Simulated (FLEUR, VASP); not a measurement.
Input for VASP

KPOINTS:
```
Regular mesh
0
Gamma
 10 10 10
```

INCAR:
```
ALGO  =  Normal
EDIFF  =  1E-6
ENCUT  =  300
GGA_COMPAT  =  F
ISIF  =  2
ISMEAR  =  -1
LASPH  =  T
LCHARG  =  F
LMAXMIX  =  4
LNONCOLLINEAR  =  T
LORBIT  =  11
LREAL  =  F
LSORBIT  =  T
LWAVE  =  F
MAGMOM  =  0.0 0.0 0.0 0.0 0.0 0.0 0.0 0.0 0.0 0.0 0.0 0.0
NELM  =  100
PREC  =  Accurate
SIGMA  =  0.1
SYSTEM  =  Na3Cd
```

### POSCAR
```
Na3Cd
1
    0.0000000000     3.8762400000     3.8762400000
    3.8762400000     0.0000000000     3.8762400000
    3.8762400000     3.8762400000     0.0000000000
Na Cd
3 1
Direct
  0.2500000000   0.2500000000   0.2500000000
  0.7500000000   0.7500000000   0.7500000000
  0.5000000000   0.5000000000   0.5000000000
  0.0000000000   0.0000000000   0.0000000000
```

POTCAR, in this order: Na_pv Cd (LDA.64 set). Program: vasp_ncl.

### Question
Write an input for FLEUR that does the same calculation.

### Answer
One input that does it (LDA (Vosko-Wilk-Nusair), all-electron FLAPW (FLEUR), scalar-relativistic valence with spin-orbit coupling in second variation):
```
<?xml version="1.0" encoding="UTF-8" standalone="no"?>
<fleurInput fleurInputVersion="0.39">
   <comment>
      Na3Cd crystal                                                                                       
   </comment>
   <calculationSetup>
      <cutoffs Kmax="3.8" Gmax="13.3" GmaxXC="13.3" numbands="0"/>
      <scfLoop itmax="80" minDistance="0.00001" maxIterBroyd="15" imix="Anderson" alpha="0.05" precondParam="0.0" spinf="2.0"/>
      <coreElectrons ctail="T" frcor="F" kcrel="0" coretail_lmax="0"/>
      <xcFunctional name="vwn" relativisticCorrections="F"/>
      <magnetism jspins="1"/>
      <soc l_soc="T" theta="0.0" phi="0.0" spav="F"/>
      <expertModes spex="0" secvar="F"/>
      <geometryOptimization l_f="F" forcealpha="1.0" forcemix="BFGS" epsdisp="0.00001" epsforce="0.00001"/>
      <ldaU l_linMix="F" mixParam="0.05" spinf="1.0"/>
   </calculationSetup>
   <cell>
      <bzIntegration valenceElectrons="45.0" mode="hist" fermiSmearingEnergy="0.00367493">
         <kPointListSelection listName="default-1"/>
         <!-- k-points included here -->
         <xi:include xmlns:xi="http://www.w3.org/2001/XInclude" href="kpts.xml"> </xi:include>
      </bzIntegration>
      <!-- symmetry operations included here -->
      <xi:include xmlns:xi="http://www.w3.org/2001/XInclude" href="sym.xml"> </xi:include>
      <bulkLattice scale="1.0">
         <bravaisMatrix>
            <row-1>    0.0000000000000000     7.3250319932999997     7.3250319932999997</row-1>
            <row-2>    7.3250319932999997     0.0000000000000000     7.3250319932999997</row-2>
            <row-3>    7.3250319932999997     7.3250319932999997     0.0000000000000000</row-3>
         </bravaisMatrix>
      </bulkLattice>
   </cell>
   <atomSpecies>
      <species name="Sodium (Na)" element="Na" atomicNumber="11">
         <mtSphere radius="2.63" gridPoints="925" logIncrement="0.012"/>
         <atomicCutoffs lmax="10" lnonsphr="8"/>
         <electronConfig flipSpins="F">
            <coreConfig>(1s1/2)</coreConfig>
            <valenceConfig>(2s1/2) (2p1/2) (2p3/2) (3s1/2)</valenceConfig>
            <stateOccupation state="(3s1/2)" spinUp="0.5" spinDown="0.5"/>
         </electronConfig>
         <energyParameters s="3" p="3" d="3" f="4"/>
         <lo type="SCLO" l="0" n="2" eDeriv="0"/>
         <lo type="SCLO" l="1" n="2" eDeriv="0"/>
      </species>
      <species name="Cadmium (Cd)" element="Cd" atomicNumber="48">
         <mtSphere radius="2.63" gridPoints="925" logIncrement="0.014"/>
         <atomicCutoffs lmax="10" lnonsphr="8"/>
         <electronConfig flipSpins="F">
            <coreConfig>(1s1/2) (2s1/2) (2p1/2) (2p3/2) (3s1/2) (3p1/2) (3p3/2) (4s1/2) (3d3/2) (3d5/2)</coreConfig>
            <valenceConfig>(4p1/2) (4p3/2) (5s1/2) (4d3/2) (4d5/2)</valenceConfig>
         </electronConfig>
         <energyParameters s="5" p="5" d="4" f="4"/>
         <lo type="SCLO" l="1" n="4" eDeriv="0"/>
      </species>
   </atomSpecies>
   <atomGroups>
      <atomGroup species="Sodium (Na)">
         <relPos label="                   1">1.000/4.000 1.000/4.000 1.000/4.000</relPos>
         <relPos label="                   2">-1.000/4.000 -1.000/4.000 -1.000/4.000</relPos>
         <force calculate="T" relaxXYZ="TTT"/>
      </atomGroup>
      <atomGroup species="Sodium (Na)">
         <relPos label="                   3">1.000/2.000 1.000/2.000 1.000/2.000</relPos>
         <force calculate="T" relaxXYZ="TTT"/>
      </atomGroup>
      <atomGroup species="Cadmium (Cd)">
         <relPos label="                   4">.0000000000 .0000000000 .0000000000</relPos>
         <force calculate="T" relaxXYZ="TTT"/>
      </atomGroup>
   </atomGroups>
   <output dos="F" band="F" slice="F">
      <checks vchk="F" cdinf="F"/>
      <bandDOS minEnergy="-.5*Htr" maxEnergy="0.5*Htr" sigma="0.015" storeEVData="T"/>
      <vacuumDOS vacdos="F" integ="F" star="F" nstars="0" locx1="0.0" locy1="0.0" locx2="0.0" locy2="0.0" nstm="0" tworkf="0.0"/>
      <unfoldingBand unfoldBand="F" supercellX="1" supercellY="1" supercellZ="1"/>
      <plotting iplot="0" polar="F">
         <plot TwoD="T" vec1="  1.0  0.0  0.0" vec2="  0.0  1.0  0.0" vec3="  0.0  0.0  1.0" zero="  0.0  0.0  0.0" file="plot"/>
      </plotting>
      <chargeDensitySlicing numkpt="0" minEigenval="0.0" maxEigenval="0.0" nnne="0" pallst="F"/>
      <specialOutput eonly="F"/>
      <magneticCircularDichroism mcd="F" energyLo="-10.0" energyUp="0.0"/>
   </output>
  <!-- We include the file relax.xml here to enable relaxations (see documentation) -->
  <xi:include xmlns:xi="http://www.w3.org/2001/XInclude" href="relax.xml"> <xi:fallback/> </xi:include>
</fleurInput>

<!--
Command line when calling inpgen (only for documentation purposes):
inpgen -f inp.txt

Initial (original) inpgen input (only for documentation purposes):
Na3Cd crystal
&input film=f /
0.0000000000 7.3250319933 7.3250319933
7.3250319933 0.0000000000 7.3250319933
7.3250319933 7.3250319933 0.0000000000
1.0
1.0 1.0 1.0

4
11 0.2500000000 0.2500000000 0.2500000000
11 0.7500000000 0.7500000000 0.7500000000
11 0.5000000000 0.5000000000 0.5000000000
48 0.0000000000 0.0000000000 0.0000000000

&comp jspins=1 /
&exco xctyp='vwn' /
&kpt div1=10 div2=10 div3=10 gamma=t /
&soc 0.0 0.0 /
&end /
-->
```
Both inputs were run and reached self-consistency, which says nothing on mesh or cut-off. Potentials, basis and cut-offs are each code's own, so they don't translate, and total energies aren't comparable.

VASP also gives the stress here, which the FLEUR input doesn't ask for.

VASP's LDA is the Perdew-Zunger fit; the other code's may be Perdew-Wang, which differs slightly.

The structure comes from a computed database's Na3Cd entry (Fm-3m); how it stands against other phases isn't given here. The cell was not relaxed at this level, and it may have been scaled.
